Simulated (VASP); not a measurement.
These are LDA (Ceperley-Alder, Perdew-Zunger), VASP's LDA PAW potentials (set 64) (plane waves; VASP) values and carry that method's errors.

The input files of a VASP run:

**KPOINTS**
```
K-points
0
Gamma
 9 9 5
```

File POSCAR:
```
ZnO
1.0
  1.6293856886  -2.8221792219   0.0000000000
  1.6293856886   2.8221792219   0.0000000000
  0.0000000000   0.0000000000   5.2668007926
Zn O
2 2
Cartesian
  1.6293856886  -0.9407282888   2.6428862411
  1.6293856886   0.9407282888   0.0094858448
  1.6293856886  -0.9407282888   4.6358324543
  1.6293856886   0.9407282888   2.0024320580
```

**INCAR**
```
ALGO = Normal
EDIFF = 1E-6
EDIFFG = -0.005
ENCUT = 620
IBRION = 2
ISIF = 4
ISMEAR = 0
LASPH = T
LCHARG = F
LMAXMIX = 4
LREAL = F
LWAVE = F
NELM = 100
NSW = 40
PREC = Accurate
SIGMA = 0.05
SYSTEM = ZnO
```

POTCAR, in this order: Zn O (LDA.64 set). Program: vasp_std.

What VASP printed:

OSZICAR:
```
       N       E                     dE             d eps       ncg     rms          rms(c)
DAV:   1     0.300386337789E+03    0.30039E+03   -0.21021E+04  1600   0.265E+03
DAV:   2     0.874196811763E+01   -0.29164E+03   -0.27872E+03  1698   0.471E+02
DAV:   3    -0.234399806937E+02   -0.32182E+02   -0.31935E+02  1794   0.163E+02
DAV:   4    -0.241349218735E+02   -0.69494E+00   -0.69396E+00  1782   0.252E+01
DAV:   5    -0.241405199631E+02   -0.55981E-02   -0.55978E-02  1794   0.219E+00    0.145E+01
DAV:   6    -0.210496308527E+02    0.30909E+01   -0.11339E+01  2846   0.737E+01    0.915E+00
DAV:   7    -0.211543318021E+02   -0.10470E+00   -0.23807E+00  1782   0.192E+01    0.541E+00
DAV:   8    -0.211544983573E+02   -0.16656E-03   -0.90037E-01  2106   0.882E+00    0.183E+00
DAV:   9    -0.210890847652E+02    0.65414E-01   -0.19060E-01  2458   0.829E+00    0.365E-01
DAV:  10    -0.210920021722E+02   -0.29174E-02   -0.51986E-02  1602   0.172E+00    0.105E-01
DAV:  11    -0.210918989613E+02    0.10321E-03   -0.96411E-04  1880   0.281E-01    0.264E-02
DAV:  12    -0.210918994060E+02   -0.44472E-06   -0.50506E-05  1852   0.172E-01    0.731E-03
DAV:  13    -0.210919031594E+02   -0.37534E-05   -0.14698E-05  2430   0.888E-02    0.148E-02
DAV:  14    -0.210918997935E+02    0.33659E-05   -0.64508E-06  2090   0.276E-02    0.445E-03
DAV:  15    -0.210918996663E+02    0.12716E-06   -0.13268E-06   804   0.110E-02
   1 F= -.21091900E+02 E0= -.21091900E+02  d E =-.210919E+02
       N       E                     dE             d eps       ncg     rms          rms(c)
DAV:   1    -0.210919178923E+02   -0.18099E-04   -0.33135E-03  1584   0.474E-01    0.326E-02
DAV:   2    -0.210919153341E+02    0.25582E-05   -0.13329E-04  1890   0.142E-01    0.190E-02
DAV:   3    -0.210919073342E+02    0.79999E-05   -0.65272E-06  1930   0.465E-02    0.439E-03
DAV:   4    -0.210919072105E+02    0.12376E-06   -0.30905E-06  1414   0.173E-02
   2 F= -.21091907E+02 E0= -.21091907E+02  d E =-.754413E-05
```

File OUTCAR:
```
------------------------ aborting loop because EDIFF is reached ----------------------------------------
  FORCE on cell =-STRESS in cart. coord.  units (eV):
  Direction    XX          YY          ZZ          XY          YZ          ZX
  --------------------------------------------------------------------------------------
  Total       -2.5713683     -2.5713690     -2.5805163      0.0000000      0.0000000      0.0000000
  in kB      -85.0529717    -85.0529957    -85.3555600      0.0000000      0.0000000      0.0000000
  external PRESSURE =     -85.1538425 kB  Pullay stress =       0.0000000 kB
  volume of cell :       48.44
      direct lattice vectors                 reciprocal lattice vectors
     1.629200767 -2.821858903  0.000000000     0.306898947 -0.177188165 -0.000000000
     1.629200767  2.821858903  0.000000000     0.306898947  0.177188165 -0.000000000
     0.000000000 -0.000000000  5.267996518     0.000000000  0.000000000  0.189825486
  FREE ENERGIE OF THE ION-ELECTRON SYSTEM (eV)
  ---------------------------------------------------
  free  energy   TOTEN  =       -21.0919072105 eV

  energy  without entropy=      -21.0919072105  energy(sigma->0) =      -21.09190721

 reached required accuracy - stopping structural energy minimisation
```
(Selected blocks of OUTCAR.)

File CONTCAR:
```
ZnO
   1.00000000000000
     1.6292007674084057   -2.8218589025068201    0.0000000000000000
     1.6292007674084057    2.8218589025068201    0.0000000000000000
     0.0000000000000000   -0.0000000000000000    5.2679965182446944
  Zn              O
     2     2
Direct
     0.6666669999999968    0.3333330000000032    0.5017377893108607
     0.3333330000000032    0.6666669999999968    0.0017377893108607
     0.6666669999999968    0.3333330000000032    0.8802622106891372
     0.3333330000000032    0.6666669999999968    0.3802622106891372
```

The compound is ZnO in the wurtzite structure. This cell is one point of a volume scan, at 1.06 of the reference volume. Symmetry was kept, so distortions that lower it aren't found.
